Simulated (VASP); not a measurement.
Calculation: PBE GGA, VASP's PBE PAW potentials (set 64) (plane waves; VASP).

Input for VASP

INCAR:
```
LREAL = Auto
PREC = Normal
NSW = 60   # most ionic steps
LWAVE = T
EDIFF = 1E-5   # SCF stop (eV)
LMAXMIX = 4   # l cut-off of mixed one-centre charges
LASPH = T
GGA = PE
SYSTEM = Ga31As32Si
LCHARG = F
ISYM = 0
ALGO = Fast   # Davidson, then RMM-DIIS
SIGMA = 0.05   # width (eV)
ISMEAR = 0   # Gaussian
IBRION = 2   # conjugate gradients
NELM = 100   # most electronic steps
NELECT = 258.0
NELMIN = 4
ISIF = 2
EDIFFG = -0.03
ENCUT = 400   # plane-wave cut-off (eV)
```

### POSCAR
```
Ga31As32Si
1.0
 11.5222104212   0.0000000000   0.0000000000
  0.0000000000  11.5222104212   0.0000000000
  0.0000000000   0.0000000000  11.5222104212
Ga As Si
31 32 1
Cart
  5.7611052106   0.0000000000   0.0000000000
  8.6416578159   2.8805526053   0.0000000000
  8.6416578159   0.0000000000   2.8805526053
  0.0000000000   0.0000000000   0.0000000000
  2.8805526053   2.8805526053   0.0000000000
  5.7611052106   5.7611052106   0.0000000000
  8.6416578159   8.6416578159   0.0000000000
  2.8805526053   0.0000000000   2.8805526053
  5.7611052106   2.8805526053   2.8805526053
  8.6416578159   5.7611052106   2.8805526053
  5.7611052106   0.0000000000   5.7611052106
  8.6416578159   2.8805526053   5.7611052106
  8.6416578159   0.0000000000   8.6416578159
  0.0000000000   5.7611052106   0.0000000000
  2.8805526053   8.6416578159   0.0000000000
  0.0000000000   2.8805526053   2.8805526053
  2.8805526053   5.7611052106   2.8805526053
  5.7611052106   8.6416578159   2.8805526053
  0.0000000000   0.0000000000   5.7611052106
  2.8805526053   2.8805526053   5.7611052106
  8.6416578159   8.6416578159   5.7611052106
  2.8805526053   0.0000000000   8.6416578159
  5.7611052106   2.8805526053   8.6416578159
  8.6416578159   5.7611052106   8.6416578159
  0.0000000000   8.6416578159   2.8805526053
  0.0000000000   5.7611052106   5.7611052106
  2.8805526053   8.6416578159   5.7611052106
  0.0000000000   2.8805526053   8.6416578159
  2.8805526053   5.7611052106   8.6416578159
  5.7611052106   8.6416578159   8.6416578159
  0.0000000000   8.6416578159   8.6416578159
  7.2013815133   1.4402763027   1.4402763027
 10.0819341186   4.3208289080   1.4402763027
 10.0819341186   1.4402763027   4.3208289080
  1.4402763027   1.4402763027   1.4402763027
  4.3208289080   4.3208289080   1.4402763027
  7.2013815133   7.2013815133   1.4402763027
 10.0819341186  10.0819341186   1.4402763027
  4.3208289080   1.4402763027   4.3208289080
  7.2061401862   4.3684732480   4.3613409998
 10.0819341186   7.2013815133   4.3208289080
  7.2013815133   1.4402763027   7.2013815133
 10.0819341186   4.3208289080   7.2013815133
 10.0819341186   1.4402763027  10.0819341186
  1.4402763027   7.2013815133   1.4402763027
  4.3208289080  10.0819341186   1.4402763027
  1.4402763027   4.3208289080   4.3208289080
  4.3316136969   7.2208425267   4.3249423371
  7.2013815133  10.0819341186   4.3208289080
  1.4402763027   1.4402763027   7.2013815133
  4.3332037619   4.3685884701   7.2182615515
  7.1771157381   7.1596250227   7.2191141951
 10.0819341186  10.0819341186   7.2013815133
  4.3208289080   1.4402763027  10.0819341186
  7.2013815133   4.3208289080  10.0819341186
 10.0819341186   7.2013815133  10.0819341186
  1.4402763027  10.0819341186   4.3208289080
  1.4402763027   7.2013815133   7.2013815133
  4.3208289080  10.0819341186   7.2013815133
  1.4402763027   4.3208289080  10.0819341186
  4.3208289080   7.2013815133  10.0819341186
  7.2013815133  10.0819341186  10.0819341186
  1.4402763027  10.0819341186  10.0819341186
  5.7556897717   5.7330140616   5.8004305148
```

### KPOINTS
```
K-points
0
gamma
1 1 1
```

POTCAR, in this order: Ga As Si (PBE.64 set). Program: vasp_gam.

Output

### OSZICAR
```
       N       E                     dE             d eps       ncg     rms          rms(c)
DAV:   1     0.154316367272E+04    0.15432E+04   -0.93411E+04   324   0.112E+03
DAV:   2    -0.670428873145E+02   -0.16102E+04   -0.15286E+04   408   0.201E+02
DAV:   3    -0.257969021105E+03   -0.19093E+03   -0.18548E+03   392   0.716E+01
DAV:   4    -0.264582848161E+03   -0.66138E+01   -0.65510E+01   376   0.137E+01
DAV:   5    -0.264743386627E+03   -0.16054E+00   -0.15972E+00   392   0.212E+00    0.210E+01
RMM:   6    -0.259335014369E+03    0.54084E+01   -0.78112E+00   324   0.385E+00    0.124E+01
RMM:   7    -0.258583790998E+03    0.75122E+00   -0.11645E+01   324   0.458E+00    0.282E+00
RMM:   8    -0.258502516877E+03    0.81274E-01   -0.20785E+00   324   0.246E+00    0.103E+00
RMM:   9    -0.258441873585E+03    0.60643E-01   -0.27636E-01   328   0.851E-01    0.286E-01
RMM:  10    -0.258449502270E+03   -0.76287E-02   -0.53594E-02   333   0.354E-01    0.292E-01
RMM:  11    -0.258447144791E+03    0.23575E-02   -0.27145E-02   324   0.255E-01    0.128E-01
RMM:  12    -0.258447020353E+03    0.12444E-03   -0.24327E-03   335   0.939E-02    0.890E-02
RMM:  13    -0.258446714330E+03    0.30602E-03   -0.13592E-03   325   0.573E-02    0.931E-03
RMM:  14    -0.258446740967E+03   -0.26637E-04   -0.26490E-04   348   0.241E-02    0.129E-02
RMM:  15    -0.258446735676E+03    0.52911E-05   -0.25827E-05   211   0.903E-03
   1 F= -.25844674E+03 E0= -.25844674E+03  d E =-.258447E+03
       N       E                     dE             d eps       ncg     rms          rms(c)
DAV:   1    -0.258521007842E+03   -0.74267E-01   -0.25228E+00   360   0.266E+00    0.598E-01
RMM:   2    -0.258535694921E+03   -0.14687E-01   -0.18045E-01   324   0.676E-01    0.187E-01
RMM:   3    -0.258537889353E+03   -0.21944E-02   -0.26718E-02   332   0.274E-01    0.113E-01
RMM:   4    -0.258538177046E+03   -0.28769E-03   -0.49110E-03   339   0.113E-01    0.619E-02
RMM:   5    -0.258538239071E+03   -0.62025E-04   -0.80805E-04   343   0.480E-02    0.199E-02
RMM:   6    -0.258538255084E+03   -0.16013E-04   -0.15009E-04   311   0.204E-02    0.674E-03
RMM:   7    -0.258538257671E+03   -0.25871E-05   -0.26779E-05   208   0.912E-03
   2 F= -.25853826E+03 E0= -.25853826E+03  d E =-.915220E-01
       N       E                     dE             d eps       ncg     rms          rms(c)
DAV:   1    -0.258546078798E+03   -0.78237E-02   -0.71975E-01   340   0.143E+00    0.313E-01
RMM:   2    -0.258550174519E+03   -0.40957E-02   -0.51137E-02   324   0.364E-01    0.993E-02
RMM:   3    -0.258550772366E+03   -0.59785E-03   -0.76362E-03   331   0.148E-01    0.562E-02
RMM:   4    -0.258550857476E+03   -0.85110E-04   -0.14508E-03   338   0.614E-02    0.301E-02
RMM:   5    -0.258550876399E+03   -0.18923E-04   -0.23837E-04   325   0.260E-02    0.111E-02
RMM:   6    -0.258550880533E+03   -0.41338E-05   -0.41412E-05   225   0.113E-02
   3 F= -.25855088E+03 E0= -.25855088E+03  d E =-.104145E+00
       N       E                     dE             d eps       ncg     rms          rms(c)
DAV:   1    -0.258559347440E+03   -0.84710E-02   -0.31304E-01   328   0.102E+00    0.210E-01
RMM:   2    -0.258561137570E+03   -0.17901E-02   -0.21970E-02   324   0.258E-01    0.658E-02
RMM:   3    -0.258561424241E+03   -0.28667E-03   -0.34722E-03   329   0.107E-01    0.375E-02
RMM:   4    -0.258561451163E+03   -0.26922E-04   -0.62248E-04   336   0.441E-02    0.192E-02
RMM:   5    -0.258561458392E+03   -0.72288E-05   -0.11128E-04   302   0.195E-02    0.771E-03
RMM:   6    -0.258561460411E+03   -0.20188E-05   -0.22434E-05   211   0.877E-03
   4 F= -.25856146E+03 E0= -.25856146E+03  d E =-.105799E-01
       N       E                     dE             d eps       ncg     rms          rms(c)
DAV:   1    -0.258562688272E+03   -0.12299E-02   -0.12665E-01   364   0.648E-01    0.134E-01
RMM:   2    -0.258563421508E+03   -0.73324E-03   -0.89751E-03   324   0.165E-01    0.420E-02
RMM:   3    -0.258563542920E+03   -0.12141E-03   -0.14559E-03   330   0.682E-02    0.242E-02
RMM:   4    -0.258563551941E+03   -0.90219E-05   -0.23464E-04   334   0.278E-02    0.124E-02
RMM:   5    -0.258563554864E+03   -0.29226E-05   -0.45447E-05   239   0.127E-02
   5 F= -.25856355E+03 E0= -.25856355E+03  d E =-.126743E-01
       N       E                     dE             d eps       ncg     rms          rms(c)
DAV:   1    -0.258566710181E+03   -0.31582E-02   -0.67566E-02   328   0.488E-01    0.817E-02
RMM:   2    -0.258566977483E+03   -0.26730E-03   -0.33247E-03   324   0.106E-01    0.297E-02
RMM:   3    -0.258567030015E+03   -0.52532E-04   -0.56673E-04   341   0.444E-02    0.180E-02
RMM:   4    -0.258567033933E+03   -0.39185E-05   -0.82745E-05   288   0.176E-02
   6 F= -.25856703E+03 E0= -.25856703E+03  d E =-.347907E-02
       N       E                     dE             d eps       ncg     rms          rms(c)
DAV:   1    -0.258568642717E+03   -0.16127E-02   -0.21486E-01   356   0.871E-01    0.145E-01
RMM:   2    -0.258569506387E+03   -0.86367E-03   -0.10656E-02   324   0.190E-01    0.533E-02
RMM:   3    -0.258569679631E+03   -0.17324E-03   -0.18339E-03   343   0.799E-02    0.331E-02
RMM:   4    -0.258569692901E+03   -0.13270E-04   -0.26937E-04   328   0.316E-02    0.130E-02
RMM:   5    -0.258569698748E+03   -0.58465E-05   -0.57134E-05   254   0.147E-02
   7 F= -.25856970E+03 E0= -.25856970E+03  d E =-.614388E-02
       N       E                     dE             d eps       ncg     rms          rms(c)
DAV:   1    -0.258571988744E+03   -0.22958E-02   -0.90236E-02   360   0.564E-01    0.929E-02
RMM:   2    -0.258572323495E+03   -0.33475E-03   -0.41014E-03   324   0.120E-01    0.341E-02
RMM:   3    -0.258572389046E+03   -0.65551E-04   -0.69086E-04   339   0.498E-02    0.206E-02
RMM:   4    -0.258572395027E+03   -0.59806E-05   -0.10268E-04   313   0.199E-02    0.776E-03
RMM:   5    -0.258572397448E+03   -0.24215E-05   -0.22250E-05   207   0.937E-03
   8 F= -.25857240E+03 E0= -.25857240E+03  d E =-.269870E-02
       N       E                     dE             d eps       ncg     rms          rms(c)
DAV:   1    -0.258572864222E+03   -0.46920E-03   -0.31190E-02   360   0.332E-01    0.548E-02
RMM:   2    -0.258572983624E+03   -0.11940E-03   -0.14477E-03   324   0.715E-02    0.202E-02
RMM:   3    -0.258573007414E+03   -0.23790E-04   -0.24796E-04   335   0.297E-02    0.123E-02
RMM:   4    -0.258573009497E+03   -0.20828E-05   -0.36116E-05   231   0.119E-02
   9 F= -.25857301E+03 E0= -.25857301E+03  d E =-.331075E-02
```

File OUTCAR:
```
------------------------ aborting loop because EDIFF is reached ----------------------------------------
  FORCE on cell =-STRESS in cart. coord.  units (eV):
  Direction    XX          YY          ZZ          XY          YZ          ZX
  --------------------------------------------------------------------------------------
  Total       22.1756556     22.1436320     22.1788183      0.0908583      0.0032981      0.0434532
  in kB       23.2262793     23.1927385     23.2295919      0.0951629      0.0034543      0.0455119
  external PRESSURE =      23.2162032 kB  Pullay stress =       0.0000000 kB
  volume of cell :     1529.70
      direct lattice vectors                 reciprocal lattice vectors
    11.522210421  0.000000000  0.000000000     0.086788903  0.000000000  0.000000000
     0.000000000 11.522210421  0.000000000     0.000000000  0.086788903  0.000000000
     0.000000000  0.000000000 11.522210421     0.000000000  0.000000000  0.086788903
  FREE ENERGIE OF THE ION-ELECTRON SYSTEM (eV)
  ---------------------------------------------------
  free  energy   TOTEN  =      -258.5730094968 eV

  energy  without entropy=     -258.5730094968  energy(sigma->0) =     -258.57300950

 reached required accuracy - stopping structural energy minimisation
```
(Selected blocks of OUTCAR.)

**CONTCAR**
```
Ga31As32Si
   1.00000000000000
    11.5222104212000005    0.0000000000000000    0.0000000000000000
     0.0000000000000000   11.5222104212000005    0.0000000000000000
     0.0000000000000000    0.0000000000000000   11.5222104212000005
  Ga              As              Si
    31    32     1
Direct
     0.5000451687300838    0.0002115760758531    0.0003247567861823
     0.7506168784695402    0.2491850648066563    0.0012027008755117
     0.7505728363474711    0.0008154176289701    0.2495101135932332
     0.0000039605095710    0.0000181089555082    0.9999602274516778
     0.2496329972300577    0.2495254457407840    0.9995311826443912
     0.4999179595501167    0.4999209088846468    0.0002637033395054
     0.7505772307135993    0.7506373055889594    0.9991842364729013
     0.2496128746908421    0.9995972126053921    0.2495625106041373
     0.4976462543192168    0.2506105590559183    0.2506713115880881
     0.7498213626648923    0.5027430551016905    0.2503291530564428
     0.4999472266373319    0.0001148877085645    0.4999387940514883
     0.7497742221858216    0.2502412699829519    0.5026365347744636
     0.7506237743227182    0.9991816891147630    0.7505502961628626
     0.9999173729244542    0.5000307497706322    0.0003975884617812
     0.2492872224836626    0.7507736440860360    0.0011056865901501
     0.9993533300135542    0.2495666277822396    0.2495027419217015
     0.2503138618569931    0.4976216999375618    0.2502874377021994
     0.5025695301269717    0.7498497351077710    0.2503273907220439
     0.9998235106336476    0.9999819413699500    0.5000890906659066
     0.2501639119677678    0.2502292362471576    0.4976137658586376
     0.7495801625790094    0.7496132475466819    0.4977594478577377
     0.2493895593790104    0.0008542100950062    0.7505762842829974
     0.5025208048145653    0.2500151908728261    0.7500922257687828
     0.7500599580408738    0.4972945530915022    0.7502701401831715
     0.0007837465064824    0.7506879619757392    0.2495173797358106
     0.0001071891032535    0.4999873509224118    0.4999209049449851
     0.2501516419936015    0.7500027100212002    0.5024862645358849
     0.0009915163253508    0.2492696294627231    0.7506277397755993
     0.2497823472531768    0.5026890284768335    0.7502283619863628
     0.4974544079067756    0.7500801060525178    0.7501862999400298
     0.9990406482163350    0.7508235716384780    0.7504976270782725
     0.6246282796240330    0.1258668209037496    0.1261655254991503
     0.8741730031522016    0.3752653565200184    0.1260029298132148
     0.8742497920839245    0.1258312551375765    0.3752569071480986
     0.1249608158007433    0.1249868084610368    0.1249763717441561
     0.3748298485454247    0.3748207655601400    0.1245507822658633
     0.6252343324780381    0.6252519452734616    0.1244143388200608
     0.8750441414129274    0.8751057921726104    0.1249242168046897
     0.3748737739740951    0.1245185585648252    0.3748975762753899
     0.6214607188204898    0.3789662785785719    0.3790592027883957
     0.8757201895521697    0.6252974259851962    0.3748290520524791
     0.6251649634009870    0.1242697560173275    0.6252154267954061
     0.8758528115501421    0.3747488990418817    0.6253048111291806
     0.8750633677217414    0.1248875084823857    0.8750780528942738
     0.1256649014791083    0.6247413499661212    0.1258802307364187
     0.3753196371462381    0.8743955334618941    0.1259565450422111
     0.1244153090454633    0.3748255572043522    0.3747649989552390
     0.3787154987645925    0.6214914112402004    0.3788637860199578
     0.6252403747184927    0.8757102527714354    0.3748715595766587
     0.1257451291791128    0.1256473187062822    0.6247658993019649
     0.3784778116715052    0.3787424502724411    0.6217252889364734
     0.6212599518441495    0.6211546567049877    0.6218810223293961
     0.8740686112659176    0.8742483152443782    0.6247163675028541
     0.3751588174716087    0.1256965218061998    0.8743960960091698
     0.6253028564611242    0.3746041865216689    0.8760094353722605
     0.8744003719296286    0.6248542833375477    0.8743984342515438
     0.1257598035657996    0.8744946163975548    0.3752752474227068
     0.1242695638636636    0.6253021210638121    0.6252429213972396
     0.3747982998658601    0.8758010900806368    0.6252400794942248
     0.1256863787633682    0.3751594674496108    0.8745310019636401
     0.3746231916385459    0.6253289901775276    0.8759426690949363
     0.6248233483647305    0.8744970532125528    0.8744154387697372
     0.1248951741448011    0.8751179370738973    0.8750490477934431
     0.4998824622026341    0.5001030209001892    0.5005368365866291
```

The cell is charged, with a uniform compensating background. The supercell is sampled at Γ alone, which is coarse: total energies, pressure and levels can be off, energies of defects by several tenths of an eV.

The cell is a supercell with a defect, built from GaAs (zinc blende): Si_Ga, charge -1. The run is not spin-polarised, so no state with unpaired spins was tried.
